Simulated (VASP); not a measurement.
A VASP calculation is set up with these files.

POSCAR:
```
La
1
    1.9227000000    -3.3302140000     0.0000000000
    1.9227000000     3.3302140000     0.0000000000
    0.0000000000     0.0000000000    12.4032000000
La
4
Direct
  0.0000000000   0.0000000000   0.5000000000
  0.0000000000   0.0000000000   0.0000000000
  0.3333330000   0.6666670000   0.2500000000
  0.6666670000   0.3333330000   0.7500000000
```

**KPOINTS**
```
Automatic mesh
0
Monkhorst-Pack
7 6 1
0 0 0
```

**INCAR**
```
SYSTEM = La
PREC = Accurate
ENCUT = 400
EDIFF = 1E-6
NELM = 100
ALGO = Normal
LREAL = .FALSE.
LASPH = .TRUE.
ISMEAR = 1
SIGMA = 0.1
GGA = PE
LMAXMIX = 6
LWAVE = .FALSE.
LCHARG = .FALSE.
ISIF = 2
```

POTCAR, in this order: La (PBE.64 set). Program: vasp_std.

Output of the run:

### standard output
```
 POSCAR found type information on POSCAR La
 POSCAR found :  1 types and       4 ions
 Reading from existing POTCAR
 Reading from existing POTCAR
 LDA part: xc-table for (Slater+PW92), standard interpolation

 -----------------------------------------------------------------------------
|                                                                             |
|           W    W    AA    RRRRR   N    N  II  N    N   GGGG   !!!           |
|           W    W   A  A   R    R  NN   N  II  NN   N  G    G  !!!           |
|           W    W  A    A  R    R  N N  N  II  N N  N  G       !!!           |
|           W WW W  AAAAAA  RRRRR   N  N N  II  N  N N  G  GGG   !            |
|           WW  WW  A    A  R   R   N   NN  II  N   NN  G    G                |
|           W    W  A    A  R    R  N    N  II  N    N   GGGG   !!!           |
|                                                                             |
|     Your reciprocal lattice and k-lattice belong to different lattice       |
|     classes:                                                                |
|                                                                             |
|        The reciprocal lattice is hexagonal,                                 |
|        whereas your k-lattice is simple monoclinic.                         |
|                                                                             |
|     Results are often still useful ...                                      |
|                                                                             |
 -----------------------------------------------------------------------------

 POSCAR, INCAR and KPOINTS ok, starting setup
 WAVECAR not read
 entering main loop
       N       E                     dE             d eps       ncg     rms          rms(c)
DAV:   1     0.539504266868E+03    0.53950E+03   -0.12864E+04  1092   0.182E+03
DAV:   2     0.957413062821E+02   -0.44376E+03   -0.43875E+03  1668   0.427E+02
DAV:   3    -0.557177484223E+01   -0.10131E+03   -0.10067E+03  1950   0.258E+02
DAV:   4    -0.171609622148E+02   -0.11589E+02   -0.11362E+02  2032   0.840E+01
DAV:   5    -0.189610358533E+02   -0.18001E+01   -0.17398E+01  2176   0.302E+01    0.443E+00
DAV:   6    -0.191759435721E+02   -0.21491E+00   -0.23566E+00  2152   0.107E+01    0.225E+00
DAV:   7    -0.192142086909E+02   -0.38265E-01   -0.42380E-01  2080   0.448E+00    0.727E-01
DAV:   8    -0.192226782769E+02   -0.84696E-02   -0.96734E-02  2000   0.201E+00    0.273E-01
DAV:   9    -0.192256712143E+02   -0.29929E-02   -0.15005E-02  1976   0.741E-01    0.191E-01
DAV:  10    -0.192274367375E+02   -0.17655E-02   -0.53366E-03  1848   0.430E-01    0.105E-01
DAV:  11    -0.192278836762E+02   -0.44694E-03   -0.21123E-03  2000   0.312E-01    0.234E-02
DAV:  12    -0.192278906859E+02   -0.70097E-05   -0.15693E-04  2128   0.931E-02    0.141E-02
DAV:  13    -0.192278887964E+02    0.18895E-05   -0.24130E-05  1728   0.312E-02    0.694E-03
DAV:  14    -0.192278889567E+02   -0.16032E-06   -0.94584E-06  1552   0.239E-02
   1 F= -.19227889E+02 E0= -.19229166E+02  d E =0.383157E-02
```

OUTCAR:
```
------------------------ aborting loop because EDIFF is reached ----------------------------------------
  FORCE on cell =-STRESS in cart. coord.  units (eV):
  Direction    XX          YY          ZZ          XY          YZ          ZX
  --------------------------------------------------------------------------------------
  Total       -1.8535030     -1.8535029      0.2222487     -0.0000000      0.0000000      0.0000000
  in kB      -18.6963347    -18.6963337      2.2418281     -0.0000000      0.0000000      0.0000000
  external PRESSURE =     -11.7169468 kB  Pullay stress =       0.0000000 kB
  volume of cell :      158.84
      direct lattice vectors                 reciprocal lattice vectors
     1.922700000 -3.330214000  0.000000000     0.260050970 -0.150140501  0.000000000
     1.922700000  3.330214000  0.000000000     0.260050970  0.150140501  0.000000000
     0.000000000  0.000000000 12.403200000     0.000000000  0.000000000  0.080624355
 POSITION                                       TOTAL-FORCE (eV/Angst)
 -----------------------------------------------------------------------------------
      0.00000      0.00000      6.20160        -0.000000      0.000000      0.000000
      0.00000      0.00000      0.00000        -0.000000     -0.000000      0.000000
      1.92270      1.11007      3.10080         0.000000      0.000000      0.000000
      1.92270     -1.11007      9.30240        -0.000000     -0.000000      0.000000
 -----------------------------------------------------------------------------------
    total drift:                                0.000000      0.000000      0.000000
  FREE ENERGIE OF THE ION-ELECTRON SYSTEM (eV)
  ---------------------------------------------------
  free  energy   TOTEN  =       -19.2278889567 eV

  energy  without entropy=      -19.2317205275  energy(sigma->0) =      -19.22916615
```
(Selected blocks of OUTCAR.)

Question: Read input and log: which fault does this run have?
A) LSORBIT needs the non-collinear program vasp_ncl
B) the mesh has unequal divisions along equivalent axes and breaks the lattice's symmetry
C) selective dynamics freezes every atom
D) fractional coordinates stand under the word Cartesian

Answer: B, the mesh has unequal divisions along equivalent axes and breaks the lattice's symmetry. The run ends without an error. Against the sound run, the energy per atom (σ→0) increases by 0.074 eV/atom; the pressure goes up by 0.51 GPa. These shifts don't come from the unequal divisions alone: the faulty mesh also has only one division along c, where the sound run has two, and it misses Γ.

To mend it, correct KPOINTS.
### KPOINTS
```
Automatic mesh
0
Gamma
7 7 2
0 0 0
```
The mended run (PBE GGA, plane waves, VASP's PBE PAW potentials (set 64)) converges, and its OSZICAR ends with
```
   1 F= -.19524348E+02 E0= -.19524408E+02  d E =0.179331E-03
```

The compound is La in the dhcp structure. The cell was not relaxed at this level.
